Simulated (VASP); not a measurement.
VASP 6.6.1 run: BeSnP2

INCAR

```
NELM = 120
NBANDS = 21
LASPH = .TRUE.
PREC = Accurate
NSW = 0
LCHARG = .FALSE.
ALGO = Normal
LREAL = .FALSE.
IBRION = -1
LWAVE = .FALSE.
ISMEAR = -1
METAGGA = R2SCAN
SIGMA = 0.05
ENCUT = 520
EDIFF = 1E-7
ISIF = 2
```

KPOINTS

```
KPOINTS created by Atomic Simulation Environment
0
Gamma
12 12 4
0 0 0
```

POSCAR

```
Be Sn P
 1.0000000000000000
     3.8178642004045238    0.0000000000287546    0.0000000000000000
    -1.9089321002271642    3.3063673857351037   -0.0000000000000000
     0.0000000000000000   -0.0000000000000000    6.3664146506883261
 Be  Sn  P
   1   1   2
Cartesian
 -0.0000000000166015  2.2042449238329866 -0.1376075471688202
  1.9089321001939614  1.1021224619308705  3.3413082179561027
 -0.0000000000166015  2.2042449238329866  2.1346511045193703
  1.9089321001939614  1.1021224619308705  5.8028738627612775
```

The recommended PBE PAW datasets give the neutral cell 26 valence electrons.

Command

```
mpirun -np 1 vasp_std
```

OSZICAR

```
N       E                     dE             d eps       ncg     rms          rms(c)
DAV:   1     0.154328567449E+03    0.15433E+03   -0.12492E+04  2933   0.144E+03
DAV:   2    -0.310120319769E+02   -0.18534E+03   -0.17668E+03  2978   0.379E+02
DAV:   3    -0.517224742227E+02   -0.20710E+02   -0.20310E+02  3566   0.109E+02
DAV:   4    -0.524357956611E+02   -0.71332E+00   -0.71178E+00  3626   0.208E+01
DAV:   5    -0.524533597322E+02   -0.17564E-01   -0.17562E-01  4078   0.353E+00    0.768E+00
DAV:   6    -0.478422461147E+02    0.46111E+01   -0.14558E+00  4035   0.162E+01    0.499E+00
DAV:   7    -0.477763612987E+02    0.65885E-01   -0.66815E-01  3535   0.448E+00    0.179E+00
DAV:   8    -0.477850103501E+02   -0.86491E-02   -0.92381E-02  3460   0.219E+00    0.922E-01
DAV:   9    -0.477857105134E+02   -0.70016E-03   -0.58796E-03  3671   0.457E-01    0.457E-01
DAV:  10    -0.477859220256E+02   -0.21151E-03   -0.11177E-03  3421   0.201E-01    0.134E-01
DAV:  11    -0.477860378600E+02   -0.11583E-03   -0.24002E-04  3463   0.926E-02    0.475E-02
DAV:  12    -0.477860435564E+02   -0.56964E-05   -0.31193E-05  3663   0.314E-02    0.215E-02
DAV:  13    -0.477860500327E+02   -0.64763E-05   -0.12415E-05  3338   0.225E-02    0.688E-03
DAV:  14    -0.477860498989E+02    0.13382E-06   -0.13778E-06  3871   0.747E-03    0.475E-03
DAV:  15    -0.477860501146E+02   -0.21565E-06   -0.26132E-07  3483   0.328E-03    0.154E-03
DAV:  16    -0.477860499980E+02    0.11659E-06   -0.18100E-08  2024   0.100E-03    0.663E-04
DAV:  17    -0.477860499865E+02    0.11507E-07   -0.37365E-09  1944   0.488E-04
   1 F= -.47786050E+02 E0= -.47786049E+02  d E =-.198751E-05
```

Standard output (part)

```
POSCAR found type information on POSCAR BeSnP
 POSCAR found :  3 types and       4 ions
 LDA part: xc-table for (None), standard interpolation
 POSCAR, INCAR and KPOINTS ok, starting setup
 WAVECAR not read
 entering main loop
```

From OUTCAR

```
k-points           NKPTS =     69   k-points in BZ     NKDIM =     69   number of bands    NBANDS=     21

   NELECT =      26.0000    total number of electrons

   dimension x,y,z NGX =    28 NGY =   28 NGZ =   48
   dimension x,y,z NGXF=    56 NGYF=   56 NGZF=   96

  energy-cutoff  :      520.00
  volume of cell :       80.36
      direct lattice vectors                 reciprocal lattice vectors
     3.817864200  0.000000000  0.000000000     0.261926550  0.151223364  0.000000000
    -1.908932100  3.306367386  0.000000000    -0.000000000  0.302446729  0.000000000
     0.000000000  0.000000000  6.366414651     0.000000000  0.000000000  0.157074280

 k-points in reciprocal lattice and weights: KPOINTS created by Atomic Simulation Env
   0.00000000  0.00000000  0.00000000       0.002
   0.08333333 -0.00000000  0.00000000       0.010
   0.16666667 -0.00000000  0.00000000       0.010
   0.25000000  0.00000000  0.00000000       0.010
   0.33333333 -0.00000000  0.00000000       0.010
   0.41666667  0.00000000  0.00000000       0.010
   0.50000000  0.00000000  0.00000000       0.005
   0.08333333  0.08333333  0.00000000       0.010
   ...

 E-fermi :   6.1417

 k-point     1 :       0.0000    0.0000    0.0000
  band No.  band energies     occupation
      1     -16.8879      2.00000
      2     -16.8878      2.00000
      3     -16.8427      2.00000
      4     -16.7718      2.00000
      5     -16.7718      2.00000
      6      -7.9326      2.00000
      7      -5.0346      2.00000
      8      -1.7524      2.00000
      9       4.0822      2.00000
     10       4.0822      2.00000
     11       5.1096      2.00000
     12       5.7084      1.99966
     13       5.7084      1.99966
     14       6.7345      0.00001
     15       8.8009      0.00000
     16       9.0558      0.00000
     17       9.0558      0.00000
     18      10.2520      0.00000
     19      11.5420      0.00000
     20      11.5420      0.00000
     21      13.6140      0.00000

 k-point     2 :       0.0833   -0.0000    0.0000
  band No.  band energies     occupation
      1     -16.8900      2.00000
      2     -16.8844      2.00000
      3     -16.8400      2.00000
      4     -16.7736      2.00000
      5     -16.7718      2.00000
      6      -7.8478      2.00000
      7      -4.9830      2.00000
      8      -1.6944      2.00000
      9       3.4294      2.00000
     10       3.9225      2.00000
     11       5.0585      2.00000
     12       5.2214      2.00000
     13       5.6193      1.99994
     14       7.1644      0.00000
     15       8.6998      0.00000
     16       9.2117      0.00000
     17       9.2850      0.00000
     18      10.5486      0.00000
     19      11.5618      0.00000
     20      11.8300      0.00000
     21      12.9565      0.00000

 ...

  Total       -0.0349490     -0.0349490     -0.0679211     -0.0000000     -0.0000000      0.0000000
  in kB       -0.6967530     -0.6967530     -1.3540946     -0.0000000     -0.0000000      0.0000000
  external PRESSURE =      -0.9158669 kB  Pullay stress =       0.0000000 kB

 POSITION                                       TOTAL-FORCE (eV/Angst)
 -----------------------------------------------------------------------------------
     -0.00000      2.20424      6.22881        -0.000000      0.000000     -0.006160
      1.90893      1.10212      3.34131         0.000000     -0.000000     -0.006847
     -0.00000      2.20424      2.13465        -0.000000      0.000000      0.031102
      1.90893      1.10212      5.80287        -0.000000      0.000000     -0.018094
 -----------------------------------------------------------------------------------
    total drift:                               -0.000004      0.000002     -0.001480

  FREE ENERGIE OF THE ION-ELECTRON SYSTEM (eV)
  ---------------------------------------------------
  free  energy   TOTEN  =       -47.7860499865 eV

  energy  without entropy=      -47.7860479989  energy(sigma->0) =      -47.78604899
```

It converged. Results: gap between bands v and c on the k mesh 0.91 eV; least direct gap on the k mesh 1.03 eV; pressure -0.1 GPa; largest force 0.03 eV/Å. Band v is the last that the valence electrons fill when counted band by band, and c is the next.

On sound settings r²SCAN gives a gap of 0.91 eV on its mesh and a pressure of -0.1 GPa for the intended cell.

The run took about 2.8 min on one core of a shared host (Intel Xeon 6975P-C) and held 0.26 GiB at most.
